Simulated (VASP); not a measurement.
Method: rev-vdW-DF2, VASP's PBE PAW potentials (set 64) (plane waves; VASP).

The input files of a VASP run:

### INCAR
```
AGGAC  =  0.0
ALGO  =  Normal
EDIFF  =  1E-6
EDIFFG  =  -0.02
ENCUT  =  520
GGA  =  MK
IBRION  =  2
ISIF  =  3
ISMEAR  =  0
LASPH  =  .TRUE.
LCHARG  =  .FALSE.
LMAXMIX  =  4
LREAL  =  .FALSE.
LUSE_VDW  =  .TRUE.
LWAVE  =  .FALSE.
NELM  =  100
NSW  =  60
PARAM1  =  0.1234568
PARAM2  =  0.7114
PREC  =  Accurate
SIGMA  =  0.05
SYSTEM  =  PbI2
ZAB_VDW  =  -1.8867
```

POSCAR:
```
PbI2
1.0
  2.2712606407  -3.9339389839   0.0000000000
  2.2712606407   3.9339389839   0.0000000000
  0.0000000000   0.0000000000   6.9582270136
Pb I
1 2
Cartesian
  2.2712606407   3.9339389839   0.0000000000
  2.2712606407   1.3113156173   1.8613247784
  2.2712606407  -1.3113156173   5.0969022352
```

**KPOINTS**
```
Automatic mesh
0
G
 5 5 3
0 0 0
```

POTCAR, in this order: Pb_d I (PBE.64 set). Program: vasp_std.

Energy and stress use the plane-wave basis of the starting cell.

**Question.** Estimate the energy per atom (σ→0), volume per atom.

**Answer.** 
The energy per atom (σ→0) comes out as -0.760 eV/atom and the volume per atom is 42.58 Å³/atom.

OSZICAR:
```
...
DAV:   4    -0.228143390171E+01    0.31287E-06   -0.60566E-07   222   0.684E-03
   4 F= -.22814339E+01 E0= -.22814339E+01  d E =-.102463E-01
       N       E                     dE             d eps       ncg     rms          rms(c)
DAV:   1    -0.228157607532E+01   -0.14186E-03   -0.46095E-03   440   0.728E-01    0.471E-02
DAV:   2    -0.228151469982E+01    0.61376E-04   -0.23519E-04   472   0.174E-01    0.228E-02
DAV:   3    -0.228149886925E+01    0.15831E-04   -0.52259E-05   526   0.924E-02    0.832E-03
DAV:   4    -0.228149857172E+01    0.29753E-06   -0.17257E-06   330   0.131E-02
   5 F= -.22814986E+01 E0= -.22814986E+01  d E =-.646700E-04
```

The compound is PbI2 in the 1T layered structure. This run relaxes it. Symmetry was kept, so distortions that lower it aren't found. The start is the result of an earlier pass.
